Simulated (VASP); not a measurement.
A convergence study with VASP on N2 (space group no. 205 when undisturbed): a few settings are varied, all else stays as given below, so the limit is that of these other settings. One atom is moved off its site, so that forces are finite.

```
CELL_PARAMETERS angstrom
      5.67825     0.00000     0.00000
      0.00000     5.67825     0.00000
      0.00000     0.00000     5.67825
ATOMIC_POSITIONS crystal
  N  0.94400 0.55600 0.44400
  N  0.44400 0.94400 0.55600
  N  0.94908 0.94908 0.94908
  N  0.05600 0.05600 0.05600
  N  0.55600 0.44400 0.94400
  N  0.55600 0.05600 0.44400
  N  0.44400 0.55600 0.05600
  N  0.05600 0.44400 0.55600
```

Calculation: PBE GGA, VASP's PBE PAW potentials (set 64) (plane waves; VASP 6.6.1). The last row used: 400 eV cut-off, 5×5×5 Γ-centred mesh, Fermi-Dirac smearing of 0.020 eV, potentials N.

```
setting      largest force (eV/Å)  irreducible k-points
-----------  --------------------  --------------------
NBANDS = 20                12.648                    23
NBANDS = 21                12.648                    23
NBANDS = 22                12.648                    23
NBANDS = 23                12.648                    23
NBANDS = 24                12.649                    23
NBANDS = 26                12.649                    23
NBANDS = 30                12.649                    23
NBANDS = 36                12.647                    23
NBANDS = 52                12.648                    23
```

VASP warned of too few bands at NBANDS = 20.

Left out are rungs that failed or repeat a setting and relaxations that didn't move; long series are thinned to 24 rows.

The structure is a typed N2 crystal (space group no. 205). The cell was not relaxed at this level, it is distorted from the ideal structure. The warning at NBANDS = 20 means that the highest band is occupied, with no empty bands left. In this insulator the force is nonetheless the same as with 52 bands.
